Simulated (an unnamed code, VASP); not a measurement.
# TiTe2: VASP beside the unnamed code

Wanted: the spread between two codes on one cell, functional and k mesh. The cell is taken from a series of runs on this material, whose earlier steps may have relaxed, scaled, displaced or heated it; both programs get it as it stands.

Main program and level: unnamed code; plane waves, with VASP 6.6.1 beside it; LDA.

**1. Set-up**

The cell holds 3 atoms: 1 Ti and 2 Te. Its edges and angles: a = 3.610 Å, b = 3.610 Å, c = 31.000 Å, α = 90.0°, β = 90.0°, γ = 120.0°. It derives from TiTe2. Vacuum lies along c.

Structure file:

```cif
data_structure
_symmetry_space_group_name_H-M 'P 1'
_symmetry_Int_Tables_number 1
_cell_length_a 3.6095
_cell_length_b 3.6095
_cell_length_c 31.0000
_cell_angle_alpha 90.000
_cell_angle_beta 90.000
_cell_angle_gamma 120.000
_cell_volume 349.78
loop_
_atom_site_label
_atom_site_type_symbol
_atom_site_fract_x
_atom_site_fract_y
_atom_site_fract_z
_atom_site_occupancy
Ti1 Ti 0.33333 0.66667 0.32258 1
Te2 Te 0.66667 0.33333 0.38005 1
Te3 Te 0.66667 0.33333 0.26511 1
```

**2. The unnamed code: zone-centre phonons, LDA**

The unnamed code runs on its PAW soft_1 files.

Second derivatives magnify differences that forces hide, and they need a tight electronic threshold.

The input, input.yaml:

```yaml
crystal:
  lattice:
    - [3.60951161, 0.0, 0.0]
    - [-1.804755805, 3.1259287495, 0.0]
    - [0.0, 0.0, 31.0]
  atoms:
    - { symbol: Ti, position: [0.3333333333, 0.6666666667, 0.3225806452] }
    - { symbol: Te, position: [0.6666666667, 0.3333333333, 0.3800517037] }
    - { symbol: Te, position: [0.6666666667, 0.3333333333, 0.2651095866] }
  periodic: [true, true, false]
kpoints:
  mp_grid: { grid: [18, 18, 1] }
hamiltonian:
  xc: lda
  pseudopotentials: { kind: paw, paw: { folder: soft_1 }, xc_functional: pbe }
scf:
  occupations: { method: methfessel_paxton, width: 0.2 }
output:
  eigenvalues: true
phonons:
  method: dfpt
```

Started as:

```console
$ dft run input.yaml --threads 4 --pin off --max-ram 16384MiB --backend cpu --events-out ev --progress --plain --runs-dir out
```

Numbers of over 12 decimals in the logs are rounded to 6 here.

Log:

```text
Warning: crystal.symmetry: narrowed to the stabiliser of the run's FFT grids — unitary ops 12 → 6. A phonons.method: dfpt run fills in the rows of the dynamical matrix that it does not solve by its symmetry operations, which is exact only for operations that map its FFT grids onto themselves: filled in by any other, the frequencies could depend on the order in which like atoms are typed, or, by more than the grids' own error, on where the crystal sits among the grids' points. Excluded: 6 operations. The run can therefore solve more perturbations, solve them on more k-points, or both, and cost more. [rest of the remark cut]
Engine: dft, aarch64-unknown-linux-gnu
Pseudopotentials: kind: paw
Pseudopotential: Ti, paw, valence charge 12, recommended cutoff 420 eV (normal), soft_1/Ti.paw
Pseudopotential: Te, paw, valence charge 16, recommended cutoff 420 eV (normal), soft_1/Te.paw
Functional definition: SPW92
  exchange = slater_x
  correlation = pw_c
Crystal: 3 atoms, lattice volume = 349.775 Å³
Basis set: ecut = 420 eV, 6715 PW (Γ), exchange–correlation on 50×50×432 points (8 copies of the dense FFT grid, shifted against one another)
Bands: 27, of which v1, the nominal top of the filled ones, is band 22 counted from 1 (21 counted from 0)
Symmetry: 12 space group operations
k-points: 91 of 324 (irreducible under 2 space group operations, time reversal used)
Non-local potential: Ti, projectors of the file, l = 0: 3, l = 1: 2, l = 2: 3, l = 3: 1
Non-local potential: Te, projectors of the file, l = 0: 2, l = 1: 2, l = 2: 2, l = 3: 1
PAW form: soft (Blöchl's): semilocal exchange-correlation on the pseudo side does not see the compensation charge
PAW frozen core: Ti, regenerated for the run's functional, and the local potential with it (the file was generated under x = pbe(κ = 0.804, μ = 0.219515), c = pbe(β = 0.066725))
PAW frozen core: Te, regenerated for the run's functional, and the local potential with it (the file was generated under x = pbe(κ = 0.804, μ = 0.219515), c = pbe(β = 0.066725))
PAW one-centre angular grid: Ti, 590 points (default); XC on 64 Gauss nodes
PAW one-centre angular grid: Te, 590 points (default); XC on 64 Gauss nodes
Initial density: superposition of atomic densities (neutral atoms: chi_scale 0, normalization atom)
Initial wavefunctions: pseudopotential atomic-orbital guess
Functional: x = slater, c = lda
SCF iter   1: F=—  HF=-16106.950516 eV  |F-HF|=—  |Δ(HF+E_count)|=         —  Δρ=1.49e-2  dr2=2.50e0  ethr=3.10e-3  ⟨swp⟩=14.1  Hψ=17628  notcnv=0
preconditioner: auto → LDOS  [metal: Δε(μ)=0.018 eV  Ē_g=6.390 eV  σ=0.200 eV  W_gap=0.08  n_scr=18 (ndim 8)  ℏωp=7.9 eV  f_vac=0.744  D(μ)=1.66/eV (n_scr^D=8)  β→1.0]
SCF iter   2: F=—  HF=-16107.007144 eV  |F-HF|=—  |Δ(HF+E_count)|=   5.66e-2  S|Δr|=    0.00e0  Δρ=1.35e-2  dr2=3.70e0  ethr=3.10e-3  ⟨swp⟩=4.4  Hψ=6670  notcnv=0
SCF iter   3: F=—  HF=-16106.455729 eV  |F-HF|=—  |Δ(HF+E_count)|=   5.51e-1  S|Δr|=    0.00e0  Δρ=2.57e-3  dr2=6.88e-2  ethr=3.10e-3  ⟨swp⟩=4.0  Hψ=5722  notcnv=0
SCF iter   4: F=—  HF=-16106.445065 eV  |F-HF|=—  |Δ(HF+E_count)|=   1.07e-2  S|Δr|=    0.00e0  Δρ=9.43e-4  dr2=4.23e-3  ethr=1.56e-4  ⟨swp⟩=2.4  Hψ=3994  notcnv=0
SCF iter   5: F=—  HF=-16106.444394 eV  |F-HF|=—  |Δ(HF+E_count)|=   6.71e-4  S|Δr|=    0.00e0  Δρ=2.73e-4  dr2=2.75e-4  ethr=9.62e-6  ⟨swp⟩=3.9  Hψ=6193  notcnv=0
SCF iter   6: F=—  HF=-16106.444377 eV  |F-HF|=—  |Δ(HF+E_count)|=   1.76e-5  S|Δr|=    0.00e0  Δρ=7.95e-5  dr2=2.26e-5  ethr=6.24e-7  ⟨swp⟩=3.2  Hψ=5569  notcnv=0
SCF iter   7: F=—  HF=-16106.444385 eV  |F-HF|=—  |Δ(HF+E_count)|=   8.28e-6  S|Δr|=    0.00e0  Δρ=2.62e-5  dr2=3.51e-6  ethr=5.15e-8  ⟨swp⟩=3.4  Hψ=5179  notcnv=0
SCF iter   8: F=—  HF=-16106.444450 eV  |F-HF|=—  |Δ(HF+E_count)|=   6.46e-5  S|Δr|=    0.00e0  Δρ=3.89e-6  dr2=6.85e-8  ethr=7.99e-9  ⟨swp⟩=3.5  Hψ=5375  notcnv=0
SCF iter   9: F=—  HF=-16106.444450 eV  |F-HF|=—  |Δ(HF+E_count)|=   7.07e-8  S|Δr|=    0.00e0  Δρ=7.82e-7  dr2=3.46e-9  ethr=1.56e-10  ⟨swp⟩=3.5  Hψ=5841  notcnv=0
SCF iter  10: F=—  HF=-16106.444450 eV  |F-HF|=—  |Δ(HF+E_count)|=   2.09e-8  S|Δr|=    0.00e0  Δρ=1.33e-7  dr2=9.94e-11  ethr=7.87e-12  ⟨swp⟩=3.5  Hψ=5344  notcnv=0
SCF iter  11: F=-16106.444450 eV  HF=-16106.444450 eV  |F-HF|=5.46e-12  |Δ(HF+E_count)|=   2.42e-9  S|Δr|=    0.00e0  Δρ=2.55e-8  dr2=1.97e-12  ethr=1.00e-12  ⟨swp⟩=15.7  Hψ=19560  notcnv=0
SCF 1 converged in 11 iterations: F = -16106.444450 eV  dr2 = 1.97e-12
  greatest PAW one-centre occupation: 0.999 electrons in one spin orbital (limit 2), on the Te atom at site 1 (counted from 0), in its partial waves of l = 2
DFPT response loops at Γ: preconditioner auto → none (partly filled bands, converged f_vac=0.749); β = 0.50; Broyden in place of MSR1
SCF converged after 11 iterations
Stability not checked: this state was not tested for a lower state beside it, because cold or Methfessel-Paxton smearing, or corrected tetrahedra, fill the levels in a way that the test cannot read (fill_not_monotonic; see scf.lower_state_search)
Free energy (F): -16106.444450 eV
Harris-Foulkes:  -16106.444450 eV  (|F-HF|=5.46e-12)
Internal energy: -16106.449300 eV  (E = F + TS)
E sigma→0 (E₀):  -16106.445662 eV
Entropy (-TS):   0.004850 eV (1.617 meV/atom)
Fermi energy:    -5.375104 eV
--- Per-component energies (eV) ---
  E_band       = -1335.365223
  E_kinetic    = 629.373511
  E_local      = -95716.120513  (includes V_loc(G=0)·N_el)
  E_nonlocal   = 209.785458
  E_hartree    = 47433.371519
  E_xc         = -359.527114
  E_vxc        = -350.738070  (∫ρ·V_xc dr)
  E_paw        = -10033.192633  (= ΣΔE_a)
  E_vpaw       = -974.408518  (= ΣTr[D̂ρ^β])
  E_aug_tail   = 0.000050  (compensation charges beyond the density's cutoff)
  E_ewald      = 41728.177186
  E_core_change = 1.683235  (= ΣΔE_core)
  E_smearing   = 0.004850  (= −TS)
  E_closure    = 0.000000  (closes the sum)
  Σ components = -16106.444450   (vs F -16106.444450, Δ=0.00e0)
--- Band table (eV; the first three rows and the last of 91) ---
  k-point 0: bands = [... 18 lower, -6.0916, -6.0916, -5.2959, -5.2959, -4.7522, -2.2765, -2.2765, -2.1329, ... 1 higher]
  k-point 1: bands = [... 18 lower, -6.2122, -6.0738, -5.3542, -5.3523, -4.7577, -2.4484, -2.3582, -2.2468, ... 1 higher]
  k-point 2: bands = [... 18 lower, -6.5597, -6.0229, -5.5465, -5.5127, -4.7855, -2.7975, -2.7803, -2.4224, ... 1 higher]
  k-point 90: bands = [... 18 lower, -8.0816, -7.5893, -7.5121, -6.1670, -4.8495, -3.5203, -3.3547, -2.9513, ... 1 higher]
--- Phonons (Γ-DFPT): 6 representative perturbations + reference, on 91 of 324 k-points (Σ response iterations 30) ---
  ASR residual: 7.228e-5 → 0.000e0 eV/Å²; symmetrization residual: 4.351e-5 eV/Å²
  The last average, over the group as it would stand without the narrowing to the FFT grids, took up to 6.037e-6 eV/Å² of the zone centre's force constants
  ASR residual per site (eV/Å²): 7.23e-5 4.55e-5 4.77e-5
  Γ frequencies (cm⁻¹): 0.00 0.00 0.00 63.93 63.93 115.58 115.58 151.13 261.03
  non-analytic LO–TO correction: not included (Born effective charges unavailable; polar crystals: no LO–TO splitting at Γ)
```

Elapsed: 3.6 min, on 4 threads of Arm Neoverse V1, shared host; peak memory 2.6 GiB.

The column dr2 measures how far the density is from self-consistency, as an energy; F and HF (Harris–Foulkes) agree once it is small.

[end of part 1 of 2]

[Lines on the potential files, build, host, timing and source positions are cut from VASP's logs without a mark.]

[Logs are printed without paths, hosts, clocks, repeated set-up lines and the standing remarks that a program may print on its own settings, such as how far it seeks lower states.]

[Hosts, paths, dates, database ids (printed as entryN), source tags and the programs' standing remarks are cut or masked in the printed files.]

[VASP runs that did not converge can be left out without a line of their own.]
